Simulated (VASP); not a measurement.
Input:

```yaml
crystal:
  lattice:
    - [0.00000, 2.13142, 2.04483]
    - [2.02161, 0.00000, 2.04483]
    - [2.02161, 2.13142, 0.00000]
  atoms:
    - { symbol: V, position: [0.00000, 0.00000, 0.00000] }
    - { symbol: N, position: [0.47649, 0.52351, 0.52351] }
```

These are PBE GGA, VASP's PBE PAW potentials (set 64) (plane waves; VASP) values and carry that method's errors. Numerical set-up: 520 eV cut-off, 14×14×14 Γ-centred mesh, first-order Methfessel-Paxton smearing of 0.10 eV, potentials V_sv N.

Task: Give the stress tensor in GPa (positive for a compressed cell).

Result: 
```
 13.44    0.00    0.00
  0.00  -12.77    0.00
  0.00    0.00    1.82
```
The pressure is its mean diagonal, 0.83 GPa.

The compound is VN in the rock salt structure, which distorts at low temperature. The cell was not relaxed at this level, atoms are displaced from their ideal sites. The run is not spin-polarised, so no magnetic state was tried. VASP warned that the highest band is occupied, so more bands are needed.
